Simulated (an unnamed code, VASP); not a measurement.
## B2O in two plane-wave programs

Aim: how closely do two programs agree when they are given the same cell, functional and k mesh? The cell is generated by rule, not measured, and may not be a known phase. The cell is taken from a series of runs on this material, whose earlier steps may have relaxed, scaled, displaced or heated it; both programs get it as it stands.

Method: plane waves, with VASP 6.6.1 beside it; PBEsol, in the unnamed code.

The structure was built from a prototype and need not be the compound's stable phase.

## 1. Starting point

The structure is cubic, space group Fm-3m (No. 225). Conventional cell: a = 4.878 Å, b = 4.878 Å, c = 4.878 Å, α = 90.00°, β = 90.00°, γ = 90.00°. Nearest to B lie 4 O at 2.11 Å. Nearest to O lie 8 B at 2.11 Å. Farther neighbours and most contacts between anions are not listed.

Structure file:

```cif
data_structure
_symmetry_space_group_name_H-M 'P 1'
_symmetry_Int_Tables_number 1
_cell_length_a 3.4490
_cell_length_b 3.4490
_cell_length_c 3.4490
_cell_angle_alpha 60.000
_cell_angle_beta 60.000
_cell_angle_gamma 60.000
_cell_volume 29.01
loop_
_atom_site_label
_atom_site_type_symbol
_atom_site_fract_x
_atom_site_fract_y
_atom_site_fract_z
_atom_site_occupancy
B1 B 0.25000 0.25000 0.25000 1
B2 B 0.75000 0.75000 0.75000 1
O3 O 0.00000 0.00000 0.00000 1
```

## 2. VASP: zone-centre phonons, PBEsol

Second derivatives magnify differences that forces hide, and they need a tight electronic threshold.

Lines of VASP's logs that name or quote its potential files are left out.

The input, INCAR:

```
SYSTEM = B2O
PREC = Accurate
ENCUT = 600
EDIFF = 1E-08
NELM = 120
ISMEAR = 1
SIGMA = 0.15
LREAL = .FALSE.
ALGO = Normal
GGA = PS
NBANDS = 12
LORBIT = 11
LWAVE = .FALSE.
LCHARG = .FALSE.
ISIF = 2
IBRION = 8
LASPH = .TRUE.
GGA_COMPAT = .FALSE.
KPAR = 2
```

The input, POSCAR:

```
B2O
1.0
    0.0000000000      2.4388108042      2.4388108042
    2.4388108042      0.0000000000      2.4388108042
    2.4388108042      2.4388108042      0.0000000000
B O
2 1
Direct
    0.2500000000      0.2500000000      0.2500000000
    0.7500000000      0.7500000000      0.7500000000
    0.0000000000      0.0000000000      0.0000000000
```

The input, KPOINTS:

```
Automatic mesh
0
Gamma
16 16 16
0 0 0
```

Potentials, in the order of the species: B and O (PBE family, release 64).

Started as:

```bash
mpirun -np 2 vasp_std
```

Numbers of over 12 decimals in the logs are rounded to 6 here.

The log of the run:

```text
[banner, memory and clock lines left out]
running    2 mpi-ranks, on    1 nodes
 distrk:  each k-point on    1 cores,    2 groups
 distr:  one band on    1 cores,    1 groups

 POSCAR found type information on POSCAR B O
 POSCAR found :  2 types and       3 ions
|                                                                             |
|               ----> ADVICE to this user running VASP <----                  |
|                                                                             |
|     You enforced a specific xc type in the INCAR file but a different       |
|     [... a line on the potential file left out ...]
|     I HOPE YOU KNOW WHAT YOU ARE DOING!                                     |
|                                                                             |

 LDA part: xc-table for (Slater+PW92), standard interpolation
 POSCAR, INCAR and KPOINTS ok, starting setup
 FFT: planning ... GRIDC
 FFT: planning ... GRID_SOFT
 FFT: planning ... GRID
 WAVECAR not read
 entering main loop
       N       E                     dE             d eps       ncg     rms          rms(c)
DAV:   1     0.234463913848E+02    0.23446E+02   -0.61674E+03  3488   0.101E+03
DAV:   2    -0.113732681331E+02   -0.34820E+02   -0.32020E+02  4488   0.158E+02
DAV:   3    -0.128657613922E+02   -0.14925E+01   -0.14678E+01  3968   0.283E+01
DAV:   4    -0.128722345739E+02   -0.64732E-02   -0.64673E-02  3704   0.193E+00
DAV:   5    -0.128722559182E+02   -0.21344E-04   -0.21344E-04  3780   0.103E-01    0.424E+00
DAV:   6    -0.128332075028E+02    0.39048E-01   -0.65733E+00  3528   0.142E+01    0.470E+00
DAV:   7    -0.125332092151E+02    0.30000E+00   -0.14938E+00  3704   0.723E+00    0.762E-01
DAV:   8    -0.125332173079E+02   -0.80928E-05   -0.95864E-02  3496   0.270E+00    0.508E-01
DAV:   9    -0.125305621829E+02    0.26551E-02   -0.67840E-03  3496   0.586E-01    0.138E-01
DAV:  10    -0.125304123576E+02    0.14983E-03   -0.76418E-04  3524   0.221E-01    0.917E-03
DAV:  11    -0.125304119055E+02    0.45211E-06   -0.38044E-06  3784   0.169E-02    0.312E-03
DAV:  12    -0.125304118576E+02    0.47932E-07   -0.21290E-07  3640   0.387E-03    0.602E-04
DAV:  13    -0.125304118208E+02    0.36755E-07   -0.11229E-08  2316   0.945E-04    0.104E-04
DAV:  14    -0.125304118345E+02   -0.13683E-07   -0.44603E-10  1740   0.175E-04    0.296E-05
DAV:  15    -0.125304118365E+02   -0.20253E-08   -0.49060E-11  1740   0.500E-05
   1 F= -.12530412E+02 E0= -.12531389E+02  d E =0.293184E-02
 Linear response reoptimize wavefunctions to high precision
DAV:   1    -0.125304118367E+02   -0.21089E-09   -0.56637E-12  1756   0.212E-05
DAV:   2    -0.125304118367E+02   -0.68212E-12   -0.11199E-12  1740   0.435E-06
 Linear response DOF=           2
 Linear response progress:
  Degree of freedom:   1/  2
       N       E                     dE             d eps       ncg     rms          rms(c)
RMM:   1    -0.269493159700E-01   -0.26949E-01   -0.10468E-02 32919   0.974E-01
RMM:   2    -0.264538938609E-01    0.49542E-03   -0.74943E-04 22731   0.196E-01    0.801E-02
RMM:   3    -0.262100388064E-01    0.24386E-03   -0.31745E-05 22367   0.371E-02    0.399E-02
RMM:   4    -0.261136222219E-01    0.96417E-04   -0.17468E-05 22924   0.270E-02    0.737E-03
RMM:   5    -0.261292688452E-01   -0.15647E-04   -0.52182E-07 23462   0.515E-03    0.656E-04
RMM:   6    -0.261316819636E-01   -0.24131E-05   -0.19951E-07 23408   0.755E-04    0.451E-04
RMM:   7    -0.261330481622E-01   -0.13662E-05    0.13573E-07 23529   0.442E-04    0.128E-04
RMM:   8    -0.261334060606E-01   -0.35790E-06   -0.21700E-09 23708   0.101E-04    0.576E-05
RMM:   9    -0.261333863967E-01    0.19664E-07   -0.37396E-09 24090   0.438E-05    0.778E-06
RMM:  10    -0.261334127602E-01   -0.26363E-07   -0.32922E-10 23399   0.849E-06    0.155E-06
RMM:  11    -0.261334082774E-01    0.44828E-08   -0.24718E-10 19655   0.188E-06    0.561E-07
 first order change of Fermi-energy  -0.16758E-04
 force on displaced ion       1 direction 1 :   5.903   0.000   0.000
 Linear response progress:
  Degree of freedom:   2/  2
       N       E                     dE             d eps       ncg     rms          rms(c)
RMM:   1    -0.357039908533E+00   -0.35704E+00    0.43246E-01 16560   0.444E+00
RMM:   2    -0.357274738189E+00   -0.23483E-03   -0.39256E-03 12518   0.477E-01    0.128E-01
RMM:   3    -0.357200654498E+00    0.74084E-04   -0.66965E-05 12352   0.533E-02    0.642E-02
RMM:   4    -0.357474110276E+00   -0.27346E-03   -0.34246E-05 12654   0.401E-02    0.102E-02
RMM:   5    -0.357566722393E+00   -0.92612E-04   -0.13137E-06 12917   0.890E-03    0.600E-03
RMM:   6    -0.357615594406E+00   -0.48872E-04   -0.55419E-07 12819   0.539E-03    0.495E-04
RMM:   7    -0.357610669685E+00    0.49247E-05   -0.76233E-09 12828   0.525E-04    0.299E-04
RMM:   8    -0.357606962481E+00    0.37072E-05   -0.57485E-09 11883   0.474E-04    0.687E-05
RMM:   9    -0.357607859145E+00   -0.89666E-06   -0.23416E-10 12625   0.909E-05    0.155E-05
RMM:  10    -0.357607788573E+00    0.70571E-07   -0.10647E-10 13183   0.224E-05    0.623E-06
RMM:  11    -0.357607775858E+00    0.12716E-07   -0.20775E-10 12497   0.612E-06    0.406E-07
RMM:  12    -0.357607783583E+00   -0.77250E-08   -0.38405E-10  6328   0.863E-07    0.124E-07
 first order change of Fermi-energy   0.12521E-02
 force on displaced ion       3 direction 1 :  10.115   0.000   0.000
 Linear response finished
```

OUTCAR, selected parts (step 2):

```text
ion  position               nearest neighbor table
   1  0.250  0.250  0.250-
   2  0.750  0.750  0.750-
   3  0.000  0.000  0.000-

  LATTYP: Found a face centered cubic cell.
 ALAT       =     4.8776216084

 Subroutine GETGRP returns: Found 48 space group operations
 (whereof 48 operations were pure point group operations)

The static configuration has the point symmetry O_h .

 Found    145 irreducible k-points:

   k-points           NKPTS =    145   k-points in BZ     NKDIM =    145   number of bands    NBANDS=     12

   dimension x,y,z NGX =    28 NGY =   28 NGZ =   28
   dimension x,y,z NGXF=    56 NGYF=   56 NGZF=   56

   ENCUT  =  600.0 eV  44.10 Ry    6.64 a.u.   6.89  6.89  6.89*2*pi/ulx,y,z

   NELECT =      12.0000    total number of electrons

 k-points in reciprocal lattice and weights: Automatic mesh
   0.00000000  0.00000000  0.00000000       0.000
   0.06250000  0.00000000  0.00000000       0.002
   0.12500000  0.00000000  0.00000000       0.002
   0.18750000  0.00000000  0.00000000       0.002
   0.25000000  0.00000000  0.00000000       0.002
   0.31250000  0.00000000  0.00000000       0.002
   0.37500000  0.00000000  0.00000000       0.002
   0.43750000  0.00000000  0.00000000       0.002
   0.50000000  0.00000000  0.00000000       0.001
[...]
-0.31250000  0.50000000  0.18750000       0.003
  -0.25000000  0.50000000  0.25000000       0.001

 average (electrostatic) potential at core
       1 -30.1600       2 -30.1600       3 -73.1428

  Total       -0.4066431     -0.4066431     -0.4066431     -0.0000000     -0.0000000      0.0000000
  in kB      -22.4574111    -22.4574111    -22.4574111     -0.0000000     -0.0000000      0.0000000
  external PRESSURE =     -22.4574111 kB  Pullay stress =       0.0000000 kB

  energy-cutoff  :      600.00
  volume of cell :       29.01
      direct lattice vectors                 reciprocal lattice vectors
     0.000000000  2.438810804  2.438810804    -0.205017953  0.205017953  0.205017953
     2.438810804  0.000000000  2.438810804     0.205017953 -0.205017953  0.205017953
     2.438810804  2.438810804  0.000000000     0.205017953  0.205017953 -0.205017953

 POSITION                                       TOTAL-FORCE (eV/Angst)
 -----------------------------------------------------------------------------------
      1.21941      1.21941      1.21941        -0.000000      0.000000     -0.000000
      3.65822      3.65822      3.65822         0.000000     -0.000000     -0.000000
      0.00000      0.00000      0.00000         0.000000      0.000000      0.000000
 -----------------------------------------------------------------------------------
    total drift:                               -0.000000     -0.000000      0.000000

 Eigenvectors and eigenvalues of the dynamical matrix
 ----------------------------------------------------

   1 f  =    0.001094 THz     0.006871 2PiTHz    0.036477 cm-1     0.004523 meV
             X         Y         Z           dx          dy          dz
      1.219405  1.219405  1.219405     0.000000    0.000000   -0.536028
      3.658216  3.658216  3.658216     0.000000    0.000000   -0.536028
      0.000000  0.000000  0.000000     0.000000    0.000000   -0.652188

   2 f  =    0.001094 THz     0.006871 2PiTHz    0.036477 cm-1     0.004523 meV
             X         Y         Z           dx          dy          dz
      1.219405  1.219405  1.219405     0.520788    0.126909    0.000000
      3.658216  3.658216  3.658216     0.520788    0.126909   -0.000000
      0.000000  0.000000  0.000000     0.633645    0.154410    0.000000

   3 f  =    0.001094 THz     0.006871 2PiTHz    0.036477 cm-1     0.004523 meV
             X         Y         Z           dx          dy          dz
      1.219405  1.219405  1.219405     0.126909   -0.520788    0.000000
      3.658216  3.658216  3.658216     0.126909   -0.520788    0.000000
      0.000000  0.000000  0.000000     0.154410   -0.633645    0.000000

   4 f/i=   12.350135 THz    77.598184 2PiTHz  411.956145 cm-1    51.076029 meV
             X         Y         Z           dx          dy          dz
      1.219405  1.219405  1.219405    -0.221133   -0.589311    0.322200
      3.658216  3.658216  3.658216     0.221133    0.589311   -0.322200
      0.000000  0.000000  0.000000    -0.000000   -0.000000    0.000000

   5 f/i=   12.350135 THz    77.598184 2PiTHz  411.956145 cm-1    51.076029 meV
             X         Y         Z           dx          dy          dz
      1.219405  1.219405  1.219405     0.662033   -0.248421   -0.000000
      3.658216  3.658216  3.658216    -0.662033    0.248421    0.000000
      0.000000  0.000000  0.000000    -0.000000    0.000000    0.000000

   6 f/i=   12.350135 THz    77.598184 2PiTHz  411.956145 cm-1    51.076029 meV
             X         Y         Z           dx          dy          dz
      1.219405  1.219405  1.219405    -0.113195   -0.301662   -0.629434
      3.658216  3.658216  3.658216     0.113195    0.301662    0.629434
      0.000000  0.000000  0.000000     0.000000    0.000000    0.000000

   7 f/i=   16.397499 THz   103.028526 2PiTHz  546.961697 cm-1    67.814577 meV
             X         Y         Z           dx          dy          dz
      1.219405  1.219405  1.219405     0.191673    0.419447    0.000000
      3.658216  3.658216  3.658216     0.191673    0.419447    0.000000
      0.000000  0.000000  0.000000    -0.315068   -0.689480    0.000000

   8 f/i=   16.397499 THz   103.028526 2PiTHz  546.961697 cm-1    67.814577 meV
             X         Y         Z           dx          dy          dz
      1.219405  1.219405  1.219405     0.000000    0.000000   -0.461166
      3.658216  3.658216  3.658216     0.000000    0.000000   -0.461166
      0.000000  0.000000  0.000000     0.000000    0.000000    0.758057

   9 f/i=   16.397499 THz   103.028526 2PiTHz  546.961697 cm-1    67.814577 meV
             X         Y         Z           dx          dy          dz
      1.219405  1.219405  1.219405     0.419447   -0.191673   -0.000000
      3.658216  3.658216  3.658216     0.419447   -0.191673   -0.000000
      0.000000  0.000000  0.000000    -0.689480    0.315068    0.000000

 ELASTIC MODULI CONTR FROM IONIC RELAXATION (kBar)
 Direction    XX          YY          ZZ          XY          YZ          ZX
 --------------------------------------------------------------------------------
 XX           0.0000      0.0000      0.0000      0.0000      0.0000      0.0000
 YY           0.0000      0.0000      0.0000      0.0000      0.0000      0.0000
 ZZ           0.0000      0.0000      0.0000      0.0000      0.0000      0.0000
 XY           0.0000      0.0000      0.0000      0.0000      0.0000      0.0000
 YZ           0.0000      0.0000      0.0000      0.0000      0.0000      0.0000
 ZX           0.0000      0.0000      0.0000      0.0000      0.0000      0.0000
 --------------------------------------------------------------------------------
```

The PAW data sets were made with PBE, which is usual practice but a small mismatch for other functionals.

(Continued in part 2 of 2.)

[Lines on the potential files, build, host, timing and source positions are cut from VASP's logs without a mark.]

[Logs are printed without paths, hosts, clocks, repeated set-up lines and the standing remarks that a program may print on its own settings, such as how far it seeks lower states.]

[Hosts, paths, dates, database ids (printed as entryN), source tags and the programs' standing remarks are cut or masked in the printed files.]

[VASP runs that did not converge can be left out without a line of their own.]
